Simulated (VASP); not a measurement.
```
CELL_PARAMETERS angstrom
      1.50337    -2.74033     0.00000
      1.50337     2.74033     0.00000
      0.00000     0.00000     3.51437
ATOMIC_POSITIONS crystal
  Mg 0.00000 0.00000 0.00000
  B  0.33333 0.66667 0.50000
  B  0.69689 0.36355 0.50000
```

The numbers are results of PBE GGA, VASP's PBE PAW potentials (set 64) (plane waves; VASP), not measurements. Numerical set-up: 520 eV cut-off, 10×10×8 Γ-centred mesh, first-order Methfessel-Paxton smearing of 0.10 eV, potentials Mg B.

**Question.** Which forces act on the atoms, in eV/Å?

**Answer.** 
```csv
atom,Fx,Fy,Fz
Mg1,0.228,0.018,0.000
B2,0.746,-0.226,0.000
B3,-0.974,0.209,0.000
```

**Question.** Give the stress tensor in GPa (positive for a compressed cell).

**Answer.** 
```
  9.89   -1.03    0.00
 -1.03  -10.65    0.00
  0.00    0.00    0.92
```
The pressure is its mean diagonal, 0.05 GPa.

The compound is MgB2 in the AlB2 type structure. The cell was not relaxed at this level, atoms are displaced from their ideal sites.
